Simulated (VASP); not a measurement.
# BaSr3O4 (Pm-3m) in VASP: notebook, part 2 of 2

VASP 6.6.1. The steps go on from the part before.

## (3) Relaxation of cell and atoms, LDA

The input, INCAR:

```
SYSTEM = BaSr3O4
ALGO = Normal ; EDIFF = 1E-6
EDIFFG = -0.001 ; ENCUT = 600
IBRION = 2 ; ISIF = 3
ISMEAR = 0 ; LASPH = .TRUE.
LCHARG = .FALSE. ; LREAL = .FALSE.
LWAVE = .FALSE. ; NELM = 60
NSW = 80 ; PREC = Accurate
SIGMA = 0.01
```

The input, KPOINTS:

```
k-points
0
G
  6 6 6
  0 0 0
```

The input, POSCAR:

```
BaSr3O4
1.0
    5.1728101664      0.0000000000      0.0000000000
    0.0000000000      5.1728101664      0.0000000000
    0.0000000000      0.0000000000      5.1728101664
O Sr Ba
4 3 1
Direct
    0.5000000000      0.5000000000      0.5000000000
    0.0000000000      0.0000000000      0.5000000000
    0.0000000000      0.5000000000      0.0000000000
    0.5000000000      0.0000000000      0.0000000000
    0.5000000000      0.5000000000      0.0000000000
    0.5000000000      0.0000000000      0.5000000000
    0.0000000000      0.5000000000      0.5000000000
    0.0000000000      0.0000000000      0.0000000000
```

Potentials or basis: VASP PAW LDA potentials, release 64 (O, Sr_sv, Ba_sv).

Command:

```sh
> cat potpaw_LDA.64/O/POTCAR potpaw_LDA.64/Sr_sv/POTCAR potpaw_LDA.64/Ba_sv/POTCAR > POTCAR
> mpirun -np 1 vasp_std > vasp.out
```

OUTCAR:

```text
SYSTEM = BaSr3O4
   EDIFF = 1E-6
   EDIFFG = -0.001
   ENCUT = 600
   IBRION = 2
   ISIF = 3
   ISMEAR = 0
   LASPH = .TRUE.
   LREAL = .FALSE.
   NELM = 60
   NSW = 80
   PREC = Accurate

 ion  position               nearest neighbor table
   1  0.500  0.500  0.500-   5 2.59   6 2.59   7 2.59   5 2.59   6 2.59   7 2.59
   2  0.000  0.000  0.500-   6 2.59   7 2.59   8 2.59   8 2.59   7 2.59   6 2.59
   3  0.000  0.500  0.000-   5 2.59   7 2.59   8 2.59   7 2.59   8 2.59   5 2.59
   4  0.500  0.000  0.000-   5 2.59   6 2.59   8 2.59   6 2.59   5 2.59   8 2.59
   5  0.500  0.500  0.000-   1 2.59   3 2.59   4 2.59   1 2.59   4 2.59   3 2.59   6 3.66   6 3.66
                             7 3.66   7 3.66   6 3.66   8 3.66   6 3.66   8 3.66   7 3.66   8 3.66
   6  0.500  0.000  0.500-   1 2.59   2 2.59   4 2.59   4 2.59   1 2.59   2 2.59   5 3.66   5 3.66
                             8 3.66   7 3.66   5 3.66   7 3.66   5 3.66   8 3.66   7 3.66   8 3.66
   7  0.000  0.500  0.500-   1 2.59   2 2.59   3 2.59   3 2.59   2 2.59   1 2.59   5 3.66   5 3.66
                             8 3.66   6 3.66   6 3.66   8 3.66   8 3.66   8 3.66   5 3.66   6 3.66
   8  0.000  0.000  0.000-   2 2.59   3 2.59   4 2.59   2 2.59   3 2.59   4 2.59   5 3.66   6 3.66
                             7 3.66   6 3.66   5 3.66   7 3.66   7 3.66   7 3.66   5 3.66   6 3.66

  LATTYP: Found a simple cubic cell.
 ALAT       =     5.1728101664

  Lattice vectors:

 A1 = (   5.1728101664,   0.0000000000,   0.0000000000)
 A2 = (   0.0000000000,   5.1728101664,   0.0000000000)
 A3 = (   0.0000000000,   0.0000000000,   5.1728101664)

Analysis of symmetry for initial positions (statically):
=====================================================================
 Subroutine PRICEL returns:
 Original cell was already a primitive cell.

 Routine SETGRP: Setting up the symmetry group for a
 simple cubic supercell.

 Subroutine GETGRP returns: Found 48 space group operations
[... 9 lines left out ...]

 Routine SETGRP: Setting up the symmetry group for a
 simple cubic supercell.

 Subroutine GETGRP returns: Found 48 space group operations
[... 11 lines left out ...]
                                     Primitive cell

  volume of cell :     138.4139

  direct lattice vectors                    reciprocal lattice vectors
     5.172810166  0.000000000  0.000000000     0.193318519  0.000000000  0.000000000
     0.000000000  5.172810166  0.000000000     0.000000000  0.193318519  0.000000000
     0.000000000  0.000000000  5.172810166     0.000000000  0.000000000  0.193318519

  length of vectors
     5.172810166  5.172810166  5.172810166     0.193318519  0.193318519  0.193318519

  position of ions in fractional coordinates (direct lattice)
     0.500000000  0.500000000  0.500000000
     0.000000000  0.000000000  0.500000000
     0.000000000  0.500000000  0.000000000
     0.500000000  0.000000000  0.000000000
     0.500000000  0.500000000  0.000000000
     0.500000000  0.000000000  0.500000000
     0.000000000  0.500000000  0.500000000
     0.000000000  0.000000000  0.000000000

  ion indices of the primitive-cell ions
   primitive index   ion index
                 1           1
                 2           2
                 3           3
                 4           4
                 5           5
                 6           6
                 7           7
                 8           8

----------------------------------------------------------------------------------------

 KPOINTS: k-points

Automatic generation of k-mesh.
 Grid dimensions read from file:
 generate k-points for:    6    6    6

 Generating k-lattice:

  Cartesian coordinates                     Fractional coordinates (reciprocal lattice)
     0.032219753  0.000000000  0.000000000     0.166666667  0.000000000  0.000000000
     0.000000000  0.032219753  0.000000000     0.000000000  0.166666667  0.000000000
     0.000000000  0.000000000  0.032219753     0.000000000  0.000000000  0.166666667

  Length of vectors
     0.032219753  0.032219753  0.032219753

  Shift w.r.t. Gamma in fractional coordinates (k-lattice)
     0.000000000  0.000000000  0.000000000

 Subroutine IBZKPT returns following result:
 ===========================================

 Found     20 irreducible k-points:

 Following reciprocal coordinates:
            Coordinates               Weight
  0.000000  0.000000  0.000000      1.000000
  0.166667  0.000000  0.000000      6.000000
  0.333333  0.000000  0.000000      6.000000
  0.500000  0.000000  0.000000      3.000000
  0.166667  0.166667  0.000000     12.000000
  0.333333  0.166667  0.000000     24.000000
[... 12 lines left out ...]
  0.500000  0.500000  0.333333      6.000000
  0.500000  0.500000  0.500000      1.000000
   k-points           NKPTS =     20   k-points in BZ     NKDIM =     20   number of bands    NBANDS=     38
   number of dos      NEDOS =    301   number of ions     NIONS =      8
   total plane-waves  NPLWV =  74088
   dimension x,y,z NGX =    42 NGY =   42 NGZ =   42
   dimension x,y,z NGXF=    84 NGYF=   84 NGZF=   84
   ions per type =               4   3   1
   NGX,Y,Z   is equivalent  to a cutoff of  13.50, 13.50, 13.50 a.u.
   NGXF,Y,Z  is equivalent  to a cutoff of  27.00, 27.00, 27.00 a.u.
 SYSTEM =  BaSr3O4
   PREC   = accura    normal or accurate (medium, high low for compatibility)
   ISTART =      0    job   : 0-new  1-cont  2-samecut
   ICHARG =      2    charge: 1-file 2-atom 10-const
   ISPIN  =      1    spin polarized calculation?
   LNONCOLLINEAR =      F non collinear calculations
   LSORBIT =      F    spin-orbit coupling
   LASPH  =      T    aspherical Exc in radial PAW
   ENCUT  =  600.0 eV  44.10 Ry    6.64 a.u.  10.33 10.33 10.33*2*pi/ulx,y,z
   NELM   =     60;   NELMIN=  2; NELMDL= -5     # of ELM steps
   EDIFF  = 0.1E-05   stopping-criterion for ELM
   LREAL  =      F    real-space projection
   EDIFFG = -.1E-02   stopping-criterion for IOM
   NSW    =     80    number of steps for IOM
   IBRION =      2    ionic relax: 0-MD 1-quasi-New 2-CG
   NFREE  =      1    steps in history (QN), initial steepest desc. (CG)
   ISIF   =      3    stress and relaxation
   ISYM   =      2    0-nonsym 1-usesym 2-fastsym
   POTIM  = 0.5000    time-step for ionic-motion
   TEBEG  =    0.0;   TEEND  =   0.0 temperature during run
   PSTRESS=    0.0 pullay stress
   NELECT =      64.0000    total number of electrons
   NUPDOWN=      -1.0000    fix difference up-down
   EMIN   =  10.00;   EMAX   =-10.00  energy-range for DOS
   EFERMI =   0.00;   METHOD = LEGACY
   ISMEAR =     0;   SIGMA  =   0.01  broadening in eV -4-tet -1-fermi 0-gaus
   EFERMI_NEDOS =   21; number of points for ismear=-14 and -15
   IALGO  =     38    algorithm
   IMIX   =      4    mixing-type and parameters
     AMIX     =   0.40;   BMIX     =  1.00
     AMIX_MAG =   1.60;   BMIX_MAG =  1.00
  volume/ion in A,a.u.               =      17.30       116.76
  Fermi-wavevector in a.u.,A,eV,Ry     =   1.265926  2.392253 21.804266  1.602568
  Thomas-Fermi vector in A             =   2.399154
   LORBIT       =      0    0 simple, 1 ext, 2 COOP (PROOUT), +10 PAW based schemes
   GGA     = CA    functional components
   LHFCALC =     F    Hartree Fock is set to
   AEXX    =    0.0000 exact exchange contribution
   IVDW    =     0    specifies the selected vdW correction
   LEPSILON=     F    determine dielectric tensor
   LRPA    =     F    only Hartree local field effects (RPA)
 conjugate gradient relaxation of ions
 non-spin polarized calculation
 Gauss-broadening in eV      SIGMA  =   0.01
  energy-cutoff  :      600.00
  volume of cell :      138.41
 maximum number of plane-waves:      4645
 NGX is ok and might be reduce to    42
   NGX = 21   NGY = 21   NGZ = 21

--------------------------------------- Ionic step        1  -------------------------------------------

 number of electron      63.9999975 magnetization

 Free energy of the ion-electron system (eV)
  ---------------------------------------------------
  ext. energy  EPLUGINS =         0.00000000
  ---------------------------------------------------
  free energy    TOTEN  =       -52.85602971 eV

  energy without entropy =      -52.85602971  energy(sigma->0) =      -52.85602971

------------------------ aborting loop because EDIFF is reached ----------------------------------------

  FORCE on cell =-STRESS in cart. coord.  units (eV):
  Direction    XX          YY          ZZ          XY          YZ          ZX
  --------------------------------------------------------------------------------------
  -------------------------------------------------------------------------------------
  Total        1.2208233      1.2208233      1.2208233      0.0000000      0.0000000     -0.0000000
  in kB       14.1313538     14.1313538     14.1313538      0.0000000      0.0000000     -0.0000000
  external PRESSURE =      14.1313538 kB  Pullay stress =       0.0000000 kB
[... 69 lines left out ...]
  energy  without entropy=      -52.8618371763  energy(sigma->0) =      -52.86183718

--------------------------------------- Ionic step        3  -------------------------------------------

 number of electron      63.9999983 magnetization

 Free energy of the ion-electron system (eV)
  ---------------------------------------------------
  ext. energy  EPLUGINS =         0.00000000
  ---------------------------------------------------
  free energy    TOTEN  =       -52.86451387 eV

  energy without entropy =      -52.86451387  energy(sigma->0) =      -52.86451387

 E-fermi :   2.2673     XC(G=0): -10.5253

 val. band max:        2.1377980073   @ k =   0.0000   0.0000   0.0000
 cond. band min:       4.2521289083   @ k =   0.0000   0.0000   0.0000
 fundamental gap:      2.1143309011
 Fermi energy:         2.2672656758

 k-point     1 :       0.0000    0.0000    0.0000
  band No.  band energies     occupation
      1     -30.8551      2.00000
      2     -30.7312      2.00000
      3     -30.7312      2.00000
      4     -22.7399      2.00000
      5     -13.4414      2.00000
      6     -13.4414      2.00000
[... 844 lines left out ...]
  FREE ENERGIE OF THE ION-ELECTRON SYSTEM (eV)
  ---------------------------------------------------
  free  energy   TOTEN  =       -52.8645138658 eV

  energy  without entropy=      -52.8645138658  energy(sigma->0) =      -52.86451387

 reached required accuracy - stopping structural energy minimisation
```

Wall time 3.2 min (1 thread of AMD EPYC 9R45 (Zen 5), shared host); peak memory 0.26 GiB.

Results:

```yaml
Free_energy: -52.8645 eV
Relaxed_volume: 17.55 Å³/atom
Relaxed_cell: a = 5.197 Å, b = 5.197 Å, c = 5.197 Å, α = 90.00°, β = 90.00°, γ = 90.00°
Space_group_after_relaxing_to_0.05_Å: Pm-3m (No. 221)
Energy_gained_by_relaxing: 1.1 meV/atom
Ionic_steps: 3
Pressure_after_relaxing: 0.0 GPa
Band_gap_on_the_k_mesh: 2.11 eV, direct
```

Step by step:
| step | energy change (eV) | largest force (eV/Å) | pressure (GPa) | volume (Å³) |
| --- | --- | --- | --- | --- |
| 1 | 0.0000 | 0.0000 | 1.41 | 138.41 |
| 2 | -0.0058 | 0.0000 | -0.77 | 141.49 |
| 3 | -0.0085 | 0.0000 | 0.00 | 140.37 |

Final structure:
```yaml
crystal:
  lattice:
    - [5.19706, 0.00000, 0.00000]
    - [0.00000, 5.19706, 0.00000]
    - [0.00000, 0.00000, 5.19706]
  atoms:
    - { symbol: O, position: [0.50000, 0.50000, 0.50000] }
    - { symbol: O, position: [0.00000, 0.00000, 0.50000] }
    - { symbol: O, position: [0.00000, 0.50000, 0.00000] }
    - { symbol: O, position: [0.50000, 0.00000, 0.00000] }
    - { symbol: Sr, position: [0.50000, 0.50000, 0.00000] }
    - { symbol: Sr, position: [0.50000, 0.00000, 0.50000] }
    - { symbol: Sr, position: [0.00000, 0.50000, 0.50000] }
    - { symbol: Ba, position: [0.00000, 0.00000, 0.00000] }
```

Caveat: spin-orbit coupling is left out, which moves the levels of the heavy elements.
